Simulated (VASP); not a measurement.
Method: PBE GGA, VASP's PBE PAW potentials (set 64) (plane waves; VASP 6.6.1).

VASP input:

INCAR:
```
! general
SYSTEM  = Sr(210) slab
PREC    = Normal
ENCUT   = 400
LREAL   = .False.
LASPH   = .True.

! electronic loop
EDIFF   = 1E-5
NELM    = 100
NELMIN  = 4
ALGO    = Normal
LMAXMIX = 4

! smearing
ISMEAR  = 1
SIGMA   = 0.1

! functional
GGA     = PE

! ions
IBRION  = 2
NSW     = 50
ISIF    = 2
EDIFFG  = -0.03

! output
LWAVE   = .True.
LCHARG  = .False.

! other
LDIPOL  = .True.
IDIPOL  = 3
DIPOL   = 0.5 0.5 0.5
```

POSCAR:
```
Sr(210) slab
1
    7.3722056989     0.0000000000     0.0000000000
    4.9148034693     5.4949173145    -0.0000000000
   -0.0000000000    -0.0000000000    31.0021386399
Sr
12
Direct
  0.3500000000   0.3500000000   0.2612150000
  0.6500000000   0.6500000000   0.3046300000
  0.9500000000   0.9500000000   0.3480460000
  0.2500000000   0.2500000000   0.3914610000
  0.5500000000   0.5500000000   0.4348770000
  0.8500000000   0.8500000000   0.4782920000
  0.1500000000   0.1500000000   0.5217080000
  0.4500000000   0.4500000000   0.5651230000
  0.7500000000   0.7500000000   0.6085390000
  0.0500000000   0.0500000000   0.6519540000
  0.3500000000   0.3500000000   0.6953700000
  0.6500000000   0.6500000000   0.7387850000
```

File KPOINTS:
```
Automatic mesh
0
Gamma
5 5 1
0 0 0
```

POTCAR, in this order: Sr_sv (PBE.64 set). Program: vasp_std.

The resulting files:

### OSZICAR
```
       N       E                     dE             d eps       ncg     rms          rms(c)
DAV:   1     0.699470979831E+03    0.69947E+03   -0.48879E+04  1768   0.106E+03
DAV:   2     0.658733760198E+02   -0.63360E+03   -0.62421E+03  1448   0.279E+02
DAV:   3    -0.106108251289E+02   -0.76484E+02   -0.75691E+02  1912   0.590E+01
DAV:   4    -0.187826694888E+02   -0.81718E+01   -0.81088E+01  2128   0.209E+01
DAV:   5    -0.194144224092E+02   -0.63175E+00   -0.63050E+00  1984   0.461E+00    0.432E+01
DAV:   6    -0.197524724801E+02   -0.33805E+00   -0.27621E+01  1720   0.968E+00    0.268E+01
DAV:   7    -0.211588228965E+02   -0.14064E+01   -0.50326E+01  1768   0.859E+00    0.317E+01
DAV:   8    -0.177466078557E+02    0.34122E+01   -0.15884E+01  1736   0.507E+00    0.798E+00
DAV:   9    -0.175353622389E+02    0.21125E+00   -0.30183E+00  1808   0.266E+00    0.380E+00
DAV:  10    -0.175509231887E+02   -0.15561E-01   -0.38780E-01  1632   0.934E-01    0.251E+00
DAV:  11    -0.175384318168E+02    0.12491E-01   -0.40925E-02  1680   0.348E-01    0.180E+00
DAV:  12    -0.175309807211E+02    0.74511E-02   -0.39036E-02  1744   0.605E-01    0.676E-01
DAV:  13    -0.175304429402E+02    0.53778E-03   -0.27588E-02  1720   0.285E-01    0.378E-01
DAV:  14    -0.175307524428E+02   -0.30950E-03   -0.36032E-03  1864   0.105E-01    0.206E-01
DAV:  15    -0.175309869465E+02   -0.23450E-03   -0.18533E-03  1712   0.739E-02    0.873E-02
DAV:  16    -0.175311499231E+02   -0.16298E-03   -0.47215E-04  1176   0.400E-02    0.358E-02
DAV:  17    -0.175312825943E+02   -0.13267E-03   -0.14044E-04  1272   0.198E-02    0.333E-02
DAV:  18    -0.175313742430E+02   -0.91649E-04   -0.69235E-05  1160   0.165E-02    0.219E-02
DAV:  19    -0.175314423835E+02   -0.68141E-04   -0.70947E-05  1176   0.158E-02    0.985E-03
DAV:  20    -0.175314669751E+02   -0.24592E-04   -0.16567E-05  1128   0.644E-03    0.571E-03
DAV:  21    -0.175314829314E+02   -0.15956E-04   -0.62712E-06   984   0.410E-03    0.447E-03
DAV:  22    -0.175314919399E+02   -0.90085E-05   -0.22767E-06   920   0.280E-03
   1 F= -.17531492E+02 E0= -.17531311E+02  d E =-.175315E+02
       N       E                     dE             d eps       ncg     rms          rms(c)
DAV:   1    -0.175324223032E+02   -0.93937E-03   -0.15045E-01  1328   0.130E+00    0.101E-01
DAV:   2    -0.175326856254E+02   -0.26332E-03   -0.34136E-03  1440   0.203E-01    0.522E-02
DAV:   3    -0.175327198735E+02   -0.34248E-04   -0.56447E-04  1912   0.474E-02    0.642E-02
DAV:   4    -0.175327025477E+02    0.17326E-04   -0.81784E-05  1120   0.176E-02    0.174E-02
DAV:   5    -0.175327066515E+02   -0.41038E-05   -0.10666E-05  1072   0.741E-03
   2 F= -.17532707E+02 E0= -.17532516E+02  d E =-.121471E-02
       N       E                     dE             d eps       ncg     rms          rms(c)
DAV:   1    -0.175333341737E+02   -0.63163E-03   -0.13531E+00  1296   0.388E+00    0.299E-01
DAV:   2    -0.175356761634E+02   -0.23420E-02   -0.30725E-02  1360   0.609E-01    0.152E-01
DAV:   3    -0.175359531242E+02   -0.27696E-03   -0.48663E-03  1992   0.140E-01    0.185E-01
DAV:   4    -0.175357976069E+02    0.15552E-03   -0.70551E-04  1424   0.500E-02    0.495E-02
DAV:   5    -0.175358087253E+02   -0.11118E-04   -0.95694E-05  1328   0.195E-02    0.267E-02
DAV:   6    -0.175358114829E+02   -0.27576E-05   -0.62745E-06  1016   0.759E-03
   3 F= -.17535811E+02 E0= -.17535594E+02  d E =-.431954E-02
       N       E                     dE             d eps       ncg     rms          rms(c)
DAV:   1    -0.175298148118E+02    0.59939E-02   -0.54112E+00  1296   0.776E+00    0.600E-01
DAV:   2    -0.175391898633E+02   -0.93751E-02   -0.12324E-01  1312   0.122E+00    0.295E-01
DAV:   3    -0.175402887821E+02   -0.10989E-02   -0.19186E-02  2008   0.280E-01    0.361E-01
DAV:   4    -0.175396823488E+02    0.60643E-03   -0.27951E-03  1688   0.102E-01    0.961E-02
DAV:   5    -0.175397245283E+02   -0.42179E-04   -0.36369E-04  1544   0.377E-02    0.518E-02
DAV:   6    -0.175397355290E+02   -0.11001E-04   -0.27238E-05  1208   0.129E-02    0.286E-02
DAV:   7    -0.175397387024E+02   -0.31734E-05   -0.11245E-05   960   0.989E-03
   4 F= -.17539739E+02 E0= -.17539477E+02  d E =-.824676E-02
```

OUTCAR:
```
------------------------ aborting loop because EDIFF is reached ----------------------------------------
  FORCE on cell =-STRESS in cart. coord.  units (eV):
  Direction    XX          YY          ZZ          XY          YZ          ZX
  --------------------------------------------------------------------------------------
  Total       -0.8793238     -1.3352390     -0.0421561      0.2548646      0.0981432      0.2194550
  in kB       -1.1217837     -1.7034106     -0.0537800      0.3251395      0.1252047      0.2799663
  external PRESSURE =      -0.9596581 kB  Pullay stress =       0.0000000 kB
  volume of cell :     1255.89
      direct lattice vectors                 reciprocal lattice vectors
     7.372205699  0.000000000  0.000000000     0.135644614 -0.121324232  0.000000000
     4.914803469  5.494917315  0.000000000     0.000000000  0.181986360  0.000000000
     0.000000000  0.000000000 31.002138640     0.000000000  0.000000000  0.032255839
 POSITION                                       TOTAL-FORCE (eV/Angst)
 -----------------------------------------------------------------------------------
      4.28687      1.91715      8.10451        -0.024554     -0.010981     -0.006821
      7.98296      3.57009      9.47568        -0.010095     -0.004515      0.022439
     11.67358      5.22058     10.76669         0.013591      0.006078     -0.021614
      3.08731      1.38069     12.10972         0.015597      0.006975     -0.001397
      6.76273      3.02439     13.47545         0.008871      0.003967      0.002130
     10.44749      4.67226     14.81871        -0.003458     -0.001547     -0.008887
      1.83951      0.82266     16.18343         0.003458      0.001547      0.008887
      5.52428      2.47053     17.52669        -0.008871     -0.003967     -0.002130
      9.19970      4.11423     18.89242        -0.015597     -0.006975      0.001397
      0.61343      0.27433     20.23545        -0.013591     -0.006078      0.021614
      4.30405      1.92483     21.52646         0.010095      0.004515     -0.022439
      8.00014      3.57777     22.89763         0.024554      0.010981      0.006821
 -----------------------------------------------------------------------------------
    total drift:                                0.000000      0.000000      0.000000
  FREE ENERGIE OF THE ION-ELECTRON SYSTEM (eV)
  ---------------------------------------------------
  free  energy   TOTEN  =       -17.5397387024 eV

  energy  without entropy=      -17.5389547652  energy(sigma->0) =      -17.53947739

 reached required accuracy - stopping structural energy minimisation
```
(Selected blocks of OUTCAR.)

### CONTCAR
```
Sr(210) slab
   1.00000000000000
     7.3722056989000002    0.0000000000000000    0.0000000000000000
     4.9148034692999998    5.4949173145000003    0.0000000000000000
     0.0000000000000000    0.0000000000000000   31.0021386399000001
  Sr
    12
Direct
     0.3488946165811905    0.3488946165811905    0.2614176637824594
     0.6497069688376000    0.6497069688376000    0.3056460891590692
     0.9500748973527818    0.9500748973527818    0.3472885282381811
     0.2512664204667172    0.2512664204667172    0.3906092917401783
     0.5503968934210538    0.5503968934210538    0.4346619290806303
     0.8502878172879056    0.8502878172879056    0.4779898724900032
     0.1497121827120944    0.1497121827120944    0.5220101275099968
     0.4496031065789461    0.4496031065789461    0.5653380709193696
     0.7487335795332829    0.7487335795332829    0.6093907082598217
     0.0499251026472181    0.0499251026472181    0.6527114717618190
     0.3502930311624000    0.3502930311624000    0.6943539108409309
     0.6511053834188095    0.6511053834188095    0.7385823362175407
```

The cell is a thin slab with vacuum, built from Sr (fcc): (210) face.
